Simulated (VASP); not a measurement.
Input:

```yaml
crystal:
  lattice:
    - [1.35960, -2.39021, 0.00000]
    - [1.35960, 2.39021, 0.00000]
    - [0.00000, 0.00000, 4.34987]
  atoms:
    - { symbol: Ru, position: [0.33333, 0.66667, 0.25000] }
    - { symbol: Ru, position: [0.66667, 0.33333, 0.75000] }
```

All values below come from PBE GGA, VASP's PBE PAW potentials (set 64) (plane waves; VASP). Settings: 480 eV cut-off, 14×14×8 Γ-centred mesh, first-order Methfessel-Paxton smearing of 0.10 eV, potentials Ru_pv.

Question: Which forces act on the atoms, in eV/Å?

Answer: 
```
atom     Fx      Fy     Fz
----  -----  ------  -----
Ru1   0.000  -0.062  0.000
Ru2   0.000   0.062  0.000
```

Question: Give the stress tensor in GPa (positive for a compressed cell).

Answer: 
```
 -4.06    0.00    0.00
  0.00   -9.15    0.00
  0.00    0.00  -10.28
```
The pressure is its mean diagonal, -7.83 GPa.

The compound is Ru in the hcp structure. This cell was strained or had an atom moved on purpose.
